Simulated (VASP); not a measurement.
# GaS monolayer and its bilayer, part 2 of 5

Aim: relax GaS monolayer, place its levels against the vacuum, then find how two sheets stack and bind.

VASP 6.6.1, plane waves and PAW; the level of theory is named at each step.

So far. Step 2 (Relaxing the monolayer): The run ended after 6 ionic steps, 0.009 eV below its first step, once forces and stress met EDIFFG = -0.015. Step 3 (A second relaxation): The start already met the threshold, so nothing moved.

## (4) Potential and states of the slab

Level of this step: PBE with D3(BJ); plane waves and PAW (Ga, S) (VASP).

A static run writes the electrostatic potential without exchange and correlation (LVHAR), which is flat in the vacuum and gives the level to count from. The dipole correction cancels the field that unlike faces would set up across the vacuum.

The input, INCAR:

```
SYSTEM = GaS
PREC = Normal
ENCUT = 350
EDIFF = 1E-06
NELM = 120
ISMEAR = 0
SIGMA = 0.03
LREAL = .FALSE.
ALGO = Fast
GGA = PE
IVDW = 12
NBANDS = 15
LORBIT = 11
LWAVE = .FALSE.
LCHARG = .TRUE.
IDIPOL = 3
LDIPOL = .TRUE.
DIPOL = 0.5 0.5 0.5
LVHAR = .TRUE.
LVACPOTAV = .TRUE.
NEDOS = 1500
LELF = .TRUE.
```

The input, POSCAR:

```
GaS
1.0
    3.6031627754      0.0000000000      0.0000000000
   -1.8015813877      3.1204304975      0.0000000000
    0.0000000000      0.0000000000     22.0000000000
Ga S
2 2
Direct
    0.3333333333      0.6666666667      0.4442858712
    0.3333333333      0.6666666667      0.5557141288
    0.6666666667      0.3333333333      0.3942470002
    0.6666666667      0.3333333333      0.6057529998
```

The input, KPOINTS:

```
Automatic mesh
0
Gamma
12 12 1
0 0 0
```

The input, KPOINTS_OPT:

```
Line mode
14
Line-mode
Reciprocal
  0.00000000   0.00000000   0.00000000 GAMMA
  0.50000000   0.00000000   0.00000000 M

  0.50000000   0.00000000   0.00000000 M
  0.33333333   0.33333333   0.00000000 K

  0.33333333   0.33333333   0.00000000 K
  0.00000000   0.00000000   0.00000000 GAMMA
```

Potentials, in the order of the species: Ga and S (PBE family, release 64).

Started as:

```
mpirun -np 4 vasp_std
```

Output:

```text
[banner, memory and clock lines left out]
running    4 mpi-ranks, on    1 nodes
 distrk:  each k-point on    4 cores,    1 groups
 distr:  one band on    1 cores,    4 groups

 POSCAR found type information on POSCAR GaS
 POSCAR found :  2 types and       4 ions
 LDA part: xc-table for (Slater+PW92), standard interpolation
|                                                                             |
|           W    W    AA    RRRRR   N    N  II  N    N   GGGG   !!!           |
|           W    W   A  A   R    R  NN   N  II  NN   N  G    G  !!!           |
|           W    W  A    A  R    R  N N  N  II  N N  N  G       !!!           |
|           W WW W  AAAAAA  RRRRR   N  N N  II  N  N N  G  GGG   !            |
|           WW  WW  A    A  R   R   N   NN  II  N   NN  G    G                |
|           W    W  A    A  R    R  N    N  II  N    N   GGGG   !!!           |
|                                                                             |
|     The number of bands has been changed from the values supplied in        |
|     The orbitals not found in the WAVECAR file will be initialized with     |
|     random numbers, which is usually adequate. For correlated               |
|     calculations, however, you should redo the groundstate calculation.     |
|     I found NBANDS = 15. Now, NBANDS = 16.                                  |
|                                                                             |

 POSCAR, INCAR and KPOINTS ok, starting setup
 FFT: planning ... GRIDC
 FFT: planning ... GRID_SOFT
 FFT: planning ... GRID
 WAVECAR not read
 entering main loop
       N       E                     dE             d eps       ncg     rms          rms(c)
DAV:   1     0.105834514577E+03    0.10583E+03   -0.47328E+03   608   0.591E+02
DAV:   2    -0.320876832072E+01   -0.10904E+03   -0.10098E+03   872   0.135E+02
DAV:   3    -0.168447532335E+02   -0.13636E+02   -0.13500E+02   800   0.553E+01
DAV:   4    -0.172032842474E+02   -0.35853E+00   -0.35783E+00   856   0.110E+01
DAV:   5    -0.172126314147E+02   -0.93472E-02   -0.93460E-02   832   0.177E+00    0.923E+00
RMM:   6    -0.167424384732E+02    0.47019E+00   -0.62149E-01   668   0.339E+00    0.609E+00
RMM:   7    -0.166937028907E+02    0.48736E-01   -0.51956E-01   691   0.330E+00    0.120E+00
RMM:   8    -0.166732311237E+02    0.20472E-01   -0.56849E-02   693   0.133E+00    0.249E-01
RMM:   9    -0.166733260777E+02   -0.94954E-04   -0.62822E-03   770   0.537E-01    0.125E-01
RMM:  10    -0.166732719483E+02    0.54129E-04   -0.12098E-03   808   0.229E-01    0.407E-02
RMM:  11    -0.166733490143E+02   -0.77066E-04   -0.32168E-04   809   0.112E-01    0.568E-02
RMM:  12    -0.166733739884E+02   -0.24974E-04   -0.93761E-05   801   0.541E-02    0.942E-03
RMM:  13    -0.166735090511E+02   -0.13506E-03   -0.70881E-05   763   0.369E-02    0.353E-02
RMM:  14    -0.166735527470E+02   -0.43696E-04   -0.10934E-05   766   0.185E-02    0.144E-02
RMM:  15    -0.166735874286E+02   -0.34682E-04   -0.63949E-06   720   0.125E-02    0.579E-03
RMM:  16    -0.166736116676E+02   -0.24239E-04   -0.33131E-06   669   0.778E-03    0.367E-03
RMM:  17    -0.166736130464E+02   -0.13788E-05   -0.49550E-07   562   0.360E-03    0.290E-03
RMM:  18    -0.166736179000E+02   -0.48536E-05   -0.38063E-07   581   0.277E-03    0.665E-04
RMM:  19    -0.166736190719E+02   -0.11719E-05   -0.14269E-07   482   0.152E-03    0.845E-04
RMM:  20    -0.166736217954E+02   -0.27235E-05   -0.67294E-08   405   0.141E-03    0.298E-04
RMM:  21    -0.166736223888E+02   -0.59332E-06   -0.16627E-08   304   0.116E-03
|                                                                             |
|           W    W    AA    RRRRR   N    N  II  N    N   GGGG   !!!           |
|           W    W   A  A   R    R  NN   N  II  NN   N  G    G  !!!           |
|           W    W  A    A  R    R  N N  N  II  N N  N  G       !!!           |
|           W WW W  AAAAAA  RRRRR   N  N N  II  N  N N  G  GGG   !            |
|           WW  WW  A    A  R   R   N   NN  II  N   NN  G    G                |
|           W    W  A    A  R    R  N    N  II  N    N   GGGG   !!!           |
|                                                                             |
|     Did not find any points to average over, which means that no vacuum     |
|     field-free region was found. Please increase the size of  your cell     |
|     in the dimension of the dipole correction to obtain accurate            |
|     workfunction values.                                                    |
|                                                                             |

   1 F= -.17506928E+02 E0= -.17506928E+02  d E =-.801172E-12
 Start KPOINTS_OPT (optional k-point list driver)
k-point batch [1-19\42]
       N       E                     dE             ncg
DAV:   1    -0.672228822629E+03   -0.60945E+04      608
DAV:   2    -0.258824140561E+04   -0.19160E+04      912
DAV:   3    -0.282302516733E+04   -0.23478E+03      776
DAV:   4    -0.282869416965E+04   -0.56690E+01      832
DAV:   5    -0.282885255331E+04   -0.15838E+00      824
DAV:   6    -0.282885971210E+04   -0.71588E-02      888
DAV:   7    -0.282885996470E+04   -0.25260E-03      888
DAV:   8    -0.282885997783E+04   -0.13130E-04      816
DAV:   9    -0.282885997826E+04   -0.42721E-06      640
[...]
k-point batch [39-42\42]
       N       E                     dE             ncg
DAV:   1     0.617493958703E+04   -0.29648E+03      136
DAV:   2     0.583512153099E+04   -0.33982E+03      184
DAV:   3     0.578426577742E+04   -0.50856E+02      168
DAV:   4     0.578303293510E+04   -0.12328E+01      192
DAV:   5     0.578301563503E+04   -0.17300E-01      176
DAV:   6     0.578301457968E+04   -0.10554E-02      216
DAV:   7     0.578301457516E+04   -0.45226E-05      184
DAV:   8     0.578301457506E+04   -0.97436E-07      152
```

Elapsed: 9 s, on 4 MPI ranks of AMD EPYC 9R45, shared host; peak memory 0.53 GiB.

Parts of OUTCAR (step 4):

```text
The static configuration has the point symmetry D_3h.

 Found     19 irreducible k-points:

   k-points           NKPTS =     19   k-points in BZ     NKDIM =     19   number of bands    NBANDS=     16

   NELECT =      18.0000    total number of electrons

 E-fermi :  -3.2646

 k-point     1 :       0.0000    0.0000    0.0000
  band No.  band energies     occupation
    ...
      5      -4.2101      2.00000
      6      -4.2101      2.00000
      7      -4.1171      2.00000
      8      -4.1171      2.00000
      9      -3.5092      2.00000
     10      -0.8022      0.00000
     11       0.2783      0.00000
     12       2.0209      0.00000
     13       2.0209      0.00000
     14       2.4768      0.00000
    ...

 k-point     2 :       0.0833    0.0000    0.0000
  band No.  band energies     occupation
    ...
      5      -4.7130      2.00000
      6      -4.5933      2.00000
      7      -4.3200      2.00000
      8      -4.2148      2.00000
      9      -3.4407      2.00000
     10      -0.4087      0.00000
     11       0.6571      0.00000
     12       1.6732      0.00000
     13       2.1497      0.00000
     14       2.5283      0.00000
    ...

 Edisp (eV)   -0.83331

  Total      -0.00699    -0.00699     0.07970     0.00000    -0.00000     0.00000
  in kB      -0.04527    -0.04527     0.51626     0.00000    -0.00000     0.00000
  external pressure =        0.14 kB  Pullay stress =        0.00 kB

 POSITION                                       TOTAL-FORCE (eV/Angst)
 -----------------------------------------------------------------------------------
     -0.00000      2.08029      9.77429         0.000000     -0.000000     -0.013797
     -0.00000      2.08029     12.22571         0.000000      0.000000      0.013797
      1.80158      1.04014      8.67343         0.000000      0.000000     -0.013038
      1.80158      1.04014     13.32657        -0.000000     -0.000000      0.013038
 -----------------------------------------------------------------------------------
    total drift:                                0.000012     -0.000007      0.000000

  FREE ENERGIE OF THE ION-ELECTRON SYSTEM (eV)
  ---------------------------------------------------
  free  energy   TOTEN  =       -17.5069282656 eV

  energy  without entropy=      -17.5069282656  energy(sigma->0) =      -17.50692827

 vacuum level on the upper side and lower side of the slab         2.886         2.886

[... 9 parts as in an earlier step ...]

[... 5 further parts left out ...]
```

This step gave:

```
electronic cycles                                 : 21
Fermi energy                                      : -3.265 eV
least gap on mesh and path                        : 2.541 eV
least direct gap on mesh and path                 : 2.707 eV
vacuum levels                                     : 2.886, 2.886 eV
ionisation potentials of the upper and lower face : 6.286, 6.286 eV
electron affinities of the upper and lower face   : 3.745, 3.745 eV
```

Electronic bands along the path, in eV, zero at the valence-band top; v1 is the highest filled band, c1 the lowest empty one:

| point | v4 | v3 | v2 | v1 | c1 | c2 | c3 | c4 |
| --- | --- | --- | --- | --- | --- | --- | --- | --- |
| Γ | -0.81 | -0.72 | -0.72 | -0.11 | 2.60 | 3.68 | 5.42 | 5.42 |
| 0.46 of the way | -2.26 | -1.45 | -1.29 | -0.06 | 3.38 | 3.61 | 5.60 | 5.66 |
| M | -2.08 | -1.87 | -1.80 | -1.18 | 2.54 | 2.81 | 4.67 | 4.88 |
| 0.46 of the way | -2.80 | -2.44 | -1.65 | -1.17 | 2.97 | 3.45 | 5.13 | 5.42 |
| K | -3.69 | -2.17 | -1.53 | -1.33 | 2.74 | 3.89 | 4.97 | 5.82 |
| 0.46 of the way | -2.40 | -2.12 | -2.09 | -0.23 | 3.68 | 3.99 | 4.94 | 6.12 |
| Γ | -0.81 | -0.72 | -0.72 | -0.11 | 2.60 | 3.68 | 5.42 | 5.42 |

Of the projections kept (Ga, S), the largest for each band there; the rest of the weight can lie on other orbitals:

| point | v4 | v3 | v2 | v1 | c1 | c2 | c3 | c4 |
| --- | --- | --- | --- | --- | --- | --- | --- | --- |
| Γ | S 0.77 | S 0.80 | S 0.80 | S 0.64 | Ga 0.52 | Ga 0.75 | Ga 0.93 | Ga 0.93 |
| M | S 0.66 | S 0.70 | S 0.77 | Ga 0.61 | Ga 0.60 | Ga 0.69 | Ga 0.84 | Ga 0.79 |
| K | S 0.62 | S 0.74 | S 0.82 | Ga 0.75 | Ga 0.64 | Ga 0.67 | Ga 0.55 | Ga 0.73 |
| Γ | S 0.77 | S 0.80 | S 0.80 | S 0.64 | Ga 0.52 | Ga 0.75 | Ga 0.93 | Ga 0.93 |

Zero at the Fermi level. Table of planar average of the electrostatic potential by height:

| height (Å) | planar average of the electrostatic potential (eV) |
| --- | --- |
| 0 | 6.15 |
| 1 | 6.15 |
| 2 | 6.15 |
| 3 | 6.15 |
| 4 | 6.15 |
| 5 | 6.15 |
| 6 | 6.14 |
| 7 | 5.92 |
| 8 | 0.781 |
| 9 | -10.5 |
| 10 | -1.20 |
| 11 | 2.78 |
| 12 | -1.20 |
| 13 | -10.5 |
| 14 | 0.781 |
| 15 | 5.92 |
| 16 | 6.14 |
| 17 | 6.15 |
| 18 | 6.15 |
| 19 | 6.15 |
| 20 | 6.15 |
| 21 | 6.15 |

Density of states in the PAW spheres, an atom over height of the layer and energy from the Fermi level.

Values in states/eV, 22 rows by 4 columns, each cell a mean:
```
0.00 0.00 0.00 0.00
0.18 0.13 0.13 0.18
0.26 0.24 0.24 0.26
0.21 0.19 0.19 0.21
0.51 0.43 0.43 0.51
0.57 0.26 0.26 0.57
1.04 0.37 0.37 1.04
1.03 0.46 0.46 1.03
0.37 0.23 0.23 0.37
0.39 0.30 0.30 0.39
0.58 0.48 0.48 0.58
0.18 0.16 0.16 0.18
0.05 0.05 0.05 0.05
0.09 0.10 0.10 0.09
0.10 0.13 0.13 0.10
0.13 0.20 0.20 0.13
0.38 0.79 0.79 0.38
0.15 0.38 0.38 0.15
0.17 0.55 0.55 0.17
0.01 0.02 0.02 0.01
0.00 0.00 0.00 0.00
0.00 0.00 0.00 0.00
```
Columns: height of the layer (Å) from 8.7 to 13.3 (not evenly spaced); rows upwards: energy from the Fermi level (eV) from -7.9 to 0.5.

Valence density in the ca plane at fractional y = 0.333, with atoms of S within 0.2 Å of it. It is the smooth field of the valence electrons, not physical close to the nuclei.

Ten even steps from '0' (0.0 e/Å³) to '9' (1.1 e/Å³), each cell a mean:
```
00000000000000000024664210000123565310000000
00000000000000000159998410000126999720000000
00000000000000000279349510000137817941000000
00000000000000000269679410000137959831000000
00000000000000000136896310000125898520000000
00000000000000000012343210000112343100000000
00000000000000000000111111101111111000000000
00000000000000000000011111111111110000000000
00000000000000000001122111000112221000000000
```
Columns run along c (16.0 Å, from fractional 0.06 to 0.78 of the cell), rows up along a (3.6 Å). Atoms in or near the plane, at fractional coordinates: S at (0.39, 0.67), S at (0.61, 0.67).

ELF in the ca plane at fractional y = 0.333, with atoms of S within 0.2 Å of it. It is the smooth field of the valence electrons, not physical close to the nuclei.

Ten even steps from '0' (0.00) to '9' (0.93), each cell a mean:
```
00000000000001135788888742111257888886420000
00000000000000157999878752000268878998643000
00000000000000158999547752000268646999764000
00000000000000157999668752000268757999751000
00000000000000246899888742111258889987530100
00000000000000012467777643333346777654220000
00000000000000000012334445665544432210000000
00000000000000000001123455676544321000000000
00000000000000001234566544454445665432110000
```
Columns run along c (16.0 Å, from fractional 0.06 to 0.78 of the cell), rows up along a (3.6 Å). Atoms in or near the plane, at fractional coordinates: S at (0.39, 0.67), S at (0.61, 0.67).

The map of layer states is cut here 0.5 eV above the Fermi level, so it leaves out the states above that.

The vacuum level lies 6.29 eV above the highest filled level at the upper face; both faces agree, as the slab has next to no dipole.

The program found no field-free point at its default tolerance, but its printed level agrees with the flat part of the planar average.

## (5) The slab in a field, field -0.1

A field across the slab, with the atoms held, gives the electronic response: the dipole changes linearly with the field, and the energy has a linear term from the slab's own dipole and a quadratic one from its polarisability.

The input, INCAR:

```
SYSTEM = GaS
PREC = Normal
ENCUT = 350
EDIFF = 1E-06
NELM = 120
ISMEAR = 0
SIGMA = 0.03
LREAL = .FALSE.
ALGO = Fast
GGA = PE
IVDW = 12
NBANDS = 15
LORBIT = 11
LWAVE = .FALSE.
LCHARG = .FALSE.
KPAR = 4
IDIPOL = 3
LDIPOL = .TRUE.
DIPOL = 0.5 0.5 0.5
EFIELD = -0.1
```

POSCAR is that of step 4.

KPOINTS is that of step 4.

Started as:

```
mpirun -np 4 vasp_std
```

Output:

```text
[... set-up lines as in an earlier step ...]
 entering main loop
       N       E                     dE             d eps       ncg     rms          rms(c)
DAV:   1     0.106498975461E+03    0.10650E+03   -0.47797E+03   570   0.628E+02
DAV:   2    -0.302735580244E+01   -0.10953E+03   -0.10274E+03   852   0.140E+02
DAV:   3    -0.168117436462E+02   -0.13784E+02   -0.13642E+02   731   0.586E+01
DAV:   4    -0.172150226641E+02   -0.40328E+00   -0.40225E+00   811   0.120E+01
DAV:   5    -0.172251857546E+02   -0.10163E-01   -0.10161E-01   782   0.189E+00    0.921E+00
RMM:   6    -0.167444014917E+02    0.48078E+00   -0.65348E-01   623   0.366E+00    0.607E+00
RMM:   7    -0.166960389738E+02    0.48363E-01   -0.55847E-01   668   0.356E+00    0.124E+00
RMM:   8    -0.166750829639E+02    0.20956E-01   -0.61768E-02   670   0.146E+00    0.252E-01
RMM:   9    -0.166752767413E+02   -0.19378E-03   -0.68446E-03   734   0.584E-01    0.111E-01
RMM:  10    -0.166752146622E+02    0.62079E-04   -0.14566E-03   748   0.256E-01    0.413E-02
RMM:  11    -0.166752568620E+02   -0.42200E-04   -0.32420E-04   788   0.127E-01    0.449E-02
RMM:  12    -0.166753042073E+02   -0.47345E-04   -0.73756E-05   778   0.522E-02    0.148E-02
RMM:  13    -0.166753810254E+02   -0.76818E-04   -0.47887E-05   724   0.353E-02    0.621E-03
RMM:  14    -0.166754769444E+02   -0.95919E-04   -0.20565E-05   713   0.215E-02    0.296E-03
RMM:  15    -0.166755489860E+02   -0.72042E-04   -0.16152E-05   686   0.157E-02    0.690E-03
RMM:  16    -0.166755766237E+02   -0.27638E-04   -0.43536E-06   631   0.100E-02    0.561E-03
RMM:  17    -0.166755780247E+02   -0.14010E-05   -0.11582E-06   532   0.509E-03    0.265E-03
RMM:  18    -0.166755794841E+02   -0.14594E-05   -0.20911E-07   411   0.287E-03    0.237E-03
RMM:  19    -0.166755844799E+02   -0.49958E-05   -0.47577E-07   521   0.268E-03    0.747E-04
RMM:  20    -0.166755851946E+02   -0.71467E-06   -0.49604E-08   327   0.155E-03
   1 F= -.17508891E+02 E0= -.17508891E+02  d E =-.347430E-11
```

The job ended after 5.2 s (4 MPI ranks; peak memory 0.67 GiB; 18 s of CPU time).

Parts of OUTCAR (step 5):

```text
   NELECT =      18.0000    total number of electrons

 dipolmoment           0.000000      0.000000     -0.039268 electrons x Angstroem

 E-fermi :  -3.2702

 k-point     1 :       0.0000    0.0000    0.0000
  band No.  band energies     occupation
    ...
      5      -4.2152      2.00000
      6      -4.2152      2.00000
      7      -4.1133      2.00000
      8      -4.1133      2.00000
      9      -3.5100      2.00000
     10      -0.8034      0.00000
     11       0.2778      0.00000
     12       2.0199      0.00000
     13       2.0199      0.00000
     14       2.2089      0.00000
    ...

 Edisp (eV)   -0.83331

  Total      -0.00622    -0.00622     0.07822     0.00000     0.00000     0.00000
  in kB      -0.04028    -0.04028     0.50667     0.00000     0.00000     0.00000
  external pressure =        0.14 kB  Pullay stress =        0.00 kB

 POSITION                                       TOTAL-FORCE (eV/Angst)
 -----------------------------------------------------------------------------------
     -0.00000      2.08029      9.77429        -0.000000      0.000000      0.006336
     -0.00000      2.08029     12.22571         0.000000     -0.000000      0.034040
      1.80158      1.04014      8.67343        -0.000000     -0.000000     -0.033135
      1.80158      1.04014     13.32657         0.000000     -0.000000     -0.007240
 -----------------------------------------------------------------------------------
    total drift:                                0.000012     -0.000007     -0.000234

  FREE ENERGIE OF THE ION-ELECTRON SYSTEM (eV)
  ---------------------------------------------------
  free  energy   TOTEN  =       -17.5088910714 eV

  energy  without entropy=      -17.5088910714  energy(sigma->0) =      -17.50889107

 vacuum level on the upper side and lower side of the slab         3.433         1.951

[... 8 parts as in an earlier step ...]

[... 9 further parts left out ...]
```

This step gave:

```
electronic cycles : 20
Fermi energy      : -3.270 eV
dipole moment     : 0, 0, -0.03927 e·Å
```

VASP counts the dipole in electrons times Å, so a positive number points the physical dipole along −c. A positive EFIELD is likewise a physical field along −c.

Energy at zero smearing: -17.50889 eV.

(Continued in part 3 of 5.)

[Lines on the potential files, build, host, timing and source positions are cut from VASP's logs without a mark.]

[Logs are printed without paths, hosts, clocks, repeated set-up lines and the standing remarks that a program may print on its own settings, such as how far it seeks lower states.]

[Hosts, paths, dates, database ids (printed as entryN), source tags and the programs' standing remarks are cut or masked in the printed files.]

[Runs that stopped without an error message from VASP are left out.]

[In band tables of VASP the shares of atoms and orbitals are scaled to a sum of 1 inside the atoms' spheres.]
